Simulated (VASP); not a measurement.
Computed with PBEsol GGA with spin-orbit coupling, VASP's PBE PAW potentials (set 64) (plane waves; VASP).

A VASP calculation is set up with these files.

KPOINTS_OPT:
```
k-points along high-symmetry lines
8
Line-mode
Reciprocal
  0.000000   0.000000   0.000000 ! GAMMA
  0.500000   0.000000   0.500000 ! X

  0.500000   0.000000   0.500000 ! X
  0.625000   0.250000   0.625000 ! U

  0.375000   0.375000   0.750000 ! K
  0.000000   0.000000   0.000000 ! GAMMA

  0.000000   0.000000   0.000000 ! GAMMA
  0.500000   0.500000   0.500000 ! L

  0.500000   0.500000   0.500000 ! L
  0.500000   0.250000   0.750000 ! W

  0.500000   0.250000   0.750000 ! W
  0.500000   0.000000   0.500000 ! X
```

INCAR:
```
! general
SYSTEM     = SnSe
PREC       = Accurate
ENCUT      = 400
LREAL      = .FALSE.
LASPH      = .TRUE.   ! aspherical one-centre terms

! electronic loop
EDIFF      = 1E-6   ! SCF stop (eV)
NELM       = 100   ! most electronic steps
ALGO       = Normal   ! blocked Davidson
LMAXMIX    = 4   ! l cut-off of mixed one-centre charges

! smearing
ISMEAR     = 0   ! Gaussian
SIGMA      = 0.05

! functional
GGA        = PS
GGA_COMPAT = .FALSE.

! spin
MAGMOM     = 0 0 0 0 0 0
LSORBIT    = .TRUE.

! output
LWAVE      = .FALSE.
LCHARG     = .FALSE.
```

### POSCAR
```
SnSe
1
    0.0000000000     2.9739270895     2.9739270895
    2.9739270895     0.0000000000     2.9739270895
    2.9739270895     2.9739270895     0.0000000000
Sn Se
1 1
Direct
  0.0000000000   0.0000000000   0.0000000000
  0.5000000000   0.5000000000   0.5000000000
```

KPOINTS:
```
Automatic mesh
0
Gamma
7 7 7
0 0 0
```

POTCAR, in this order: Sn_d Se (PBE.64 set). Program: vasp_ncl.

Output

OSZICAR:
```
       N       E                     dE             d eps       ncg     rms          rms(c)
DAV:   1     0.161716762874E+03    0.16172E+03   -0.83053E+03  1160   0.154E+03
DAV:   2     0.119108602344E+02   -0.14981E+03   -0.14579E+03  1144   0.411E+02
DAV:   3    -0.832701384877E+01   -0.20238E+02   -0.19627E+02  1376   0.142E+02
DAV:   4    -0.917666677883E+01   -0.84965E+00   -0.84678E+00  1312   0.314E+01
DAV:   5    -0.920129670921E+01   -0.24630E-01   -0.24627E-01  1540   0.534E+00    0.324E+00
DAV:   6    -0.905293419588E+01    0.14836E+00   -0.31154E-01  1504   0.490E+00    0.195E+00
DAV:   7    -0.904969913157E+01    0.32351E-02   -0.72108E-02  1280   0.155E+00    0.927E-01
DAV:   8    -0.904942447511E+01    0.27466E-03   -0.46179E-03  1272   0.683E-01    0.472E-01
DAV:   9    -0.904953645621E+01   -0.11198E-03   -0.51254E-04  1332   0.224E-01    0.707E-02
DAV:  10    -0.904950708021E+01    0.29376E-04   -0.29544E-04  1492   0.167E-01    0.306E-02
DAV:  11    -0.904951744918E+01   -0.10369E-04   -0.46885E-05  1160   0.538E-02    0.453E-03
DAV:  12    -0.904951794256E+01   -0.49338E-06   -0.29586E-06  1212   0.151E-02
   1 F= -.90495179E+01 E0= -.90495179E+01  d E =-.943086E-19  mag=     0.0000    -0.0000    -0.0000
       N       E                     dE             ncg
       N       E                     dE             ncg
       N       E                     dE             ncg
```

**OUTCAR**
```
------------------------ aborting loop because EDIFF is reached ----------------------------------------
  FORCE on cell =-STRESS in cart. coord.  units (eV):
  Direction    XX          YY          ZZ          XY          YZ          ZX
  --------------------------------------------------------------------------------------
  Total       -0.0179559     -0.0179559     -0.0179559      0.0000000      0.0000000      0.0000000
  in kB       -0.5468871     -0.5468871     -0.5468871      0.0000000      0.0000000      0.0000000
  external PRESSURE =      -0.5468871 kB  Pullay stress =       0.0000000 kB
  volume of cell :       52.60
      direct lattice vectors                 reciprocal lattice vectors
     0.000000000  2.973927090  2.973927090    -0.168127861  0.168127861  0.168127861
     2.973927090  0.000000000  2.973927090     0.168127861 -0.168127861  0.168127861
     2.973927090  2.973927090  0.000000000     0.168127861  0.168127861 -0.168127861
 POSITION                                       TOTAL-FORCE (eV/Angst)
 -----------------------------------------------------------------------------------
      0.00000      0.00000      0.00000         0.000000     -0.000000      0.000000
      2.97393      2.97393      2.97393        -0.000000      0.000000     -0.000000
 -----------------------------------------------------------------------------------
    total drift:                               -0.000000      0.000000      0.000000
  FREE ENERGIE OF THE ION-ELECTRON SYSTEM (eV)
  ---------------------------------------------------
  free  energy   TOTEN  =        -9.0495179426 eV

  energy  without entropy=       -9.0495179426  energy(sigma->0) =       -9.04951794

 Ion:    1  E_soc:     -0.0891736

 Ion:    2  E_soc:     -0.0423548
```
(Selected blocks of OUTCAR.)

The structure comes from a computed database's SnSe entry (Fm-3m); how it stands against other phases isn't given here. It was relaxed first.
